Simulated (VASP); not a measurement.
Calculation: PBEsol GGA, VASP's PBE PAW potentials (set 64) (plane waves; VASP 6.6.1).

The input files of a VASP run:

### INCAR
```
GGA = PS   ! PBEsol
SYSTEM = Sb
LREAL = .False.   ! projection in real space or not
LMAXMIX = 4
ISMEAR = 0
LCHARG = .False.
LASPH = .True.   ! aspherical one-centre terms
ENCUT = 520
LWAVE = .False.
ALGO = Normal   ! blocked Davidson
NELM = 100
LORBIT = 11
PREC = Accurate
SIGMA = 0.05
ICHARG = 11
EDIFF = 1E-7   ! SCF stop (eV)
```

KPOINTS:
```
k-points along high-symmetry lines
12
Line-mode
Reciprocal
  0.000000   0.000000   0.000000 ! GAMMA
 -0.500000  -0.500000  -0.500000 ! T

 -0.500000  -0.500000  -0.500000 ! T
 -0.239794  -0.760206  -0.500000 ! H_2

  0.239793  -0.500000  -0.239793 ! H_0
 -0.000000  -0.500000  -0.000000 ! L

 -0.000000  -0.500000  -0.000000 ! L
  0.000000   0.000000   0.000000 ! GAMMA

  0.000000   0.000000   0.000000 ! GAMMA
  0.369897  -0.369897   0.000000 ! S_0

 -0.000000  -0.630103  -0.369897 ! S_2
  0.000000  -0.500000  -0.500000 ! F

  0.000000  -0.500000  -0.500000 ! F
  0.000000   0.000000   0.000000 ! GAMMA
```

### POSCAR
```
Sb
1
    3.8925255437    -2.1655022770    -0.0278542974
    3.8925255437     2.1655022770    -0.0278542974
    2.7132844526    -0.0000000000     3.5327067587
Sb
2
Direct
  0.2355119928   0.2355119928   0.2355119928
  0.7644880072   0.7644880072   0.7644880072
```

POTCAR, in this order: Sb (PBE.64 set). Program: vasp_std. Read from the step before: CHGCAR.

The resulting files:

### OSZICAR
```
       N       E                     dE             d eps       ncg     rms          rms(c)
DAV:   1     0.402268500346E+02    0.40227E+02   -0.36720E+03  1512   0.860E+02
DAV:   2    -0.535375219633E+01   -0.45581E+02   -0.44270E+02  2208   0.122E+02
DAV:   3    -0.693290502596E+01   -0.15792E+01   -0.15035E+01  1893   0.275E+01
DAV:   4    -0.695019655886E+01   -0.17292E-01   -0.17272E-01  2000   0.289E+00
DAV:   5    -0.695032047207E+01   -0.12391E-03   -0.12391E-03  1803   0.239E-01
DAV:   6    -0.695032161474E+01   -0.11427E-05   -0.11422E-05  1883   0.227E-02
DAV:   7    -0.695032164026E+01   -0.25521E-07   -0.25405E-07  1927   0.285E-03
   1 F= -.69503216E+01 E0= -.69498858E+01  d E =-.871610E-03
```

### OUTCAR
```
 val. band max:        6.9189858980   @ k =  -0.4763  -0.5237  -0.5000

 cond. band min:       7.0006252979   @ k =   0.0000  -0.5000   0.0000



 k-point     1 :       0.0000    0.0000    0.0000
  band No.  band energies     occupation
      1      -5.5220      2.00000
      2       2.4715      2.00000
      3       5.2701      2.00000
      4       5.3844      2.00000
      5       5.3844      2.00000
      6       9.4892      0.00000
      7      10.0038      0.00000
      8      10.0038      0.00000
      9      12.1438      0.00000

 k-point     2 :      -0.0455   -0.0455   -0.0455
  band No.  band energies     occupation
      1      -5.5020      2.00000
      2       2.3435      2.00000
      3       5.3578      2.00000
      4       5.3884      2.00000
      5       5.3884      2.00000
      6       9.4647      0.00000
      7       9.9225      0.00000
      8       9.9225      0.00000
      9      12.1671      0.00000

 k-point     3 :      -0.0909   -0.0909   -0.0909
  band No.  band energies     occupation
      1      -5.4420      2.00000
      2       2.0073      2.00000
      3       5.4011      2.00000
      4       5.4011      2.00000
      5       5.5724      2.00000
      6       9.3943      0.00000
      7       9.7000      0.00000
      8       9.7000      0.00000
      9      12.0600      0.00000

 k-point     4 :      -0.1364   -0.1364   -0.1364
  band No.  band energies     occupation
      1      -5.3426      2.00000
      2       1.5482      2.00000
      3       5.4236      2.00000
      4       5.4236      2.00000
      5       5.8282      2.00000
      6       9.2841      0.00000
      7       9.3843      0.00000
      8       9.3844      0.00000
      9      11.9241      0.00000

 k-point     5 :      -0.1818   -0.1818   -0.1818
  band No.  band energies     occupation
      1      -5.2049      2.00000
      2       1.0286      2.00000
      3       5.4579      2.00000
      4       5.4579      2.00000
...
```

The density is held fixed in this step, so its total energy and stress have no physical meaning. Unless said otherwise, spin-orbit coupling is left out, though it shifts the bands of the heavy elements here.

The crystal is Sb in the A7 structure. It was relaxed first. The band edges printed are those along these lines only, so the small gap between them doesn't show a semiconductor: Sb is a semimetal, with hole pockets that lie off the high-symmetry lines.
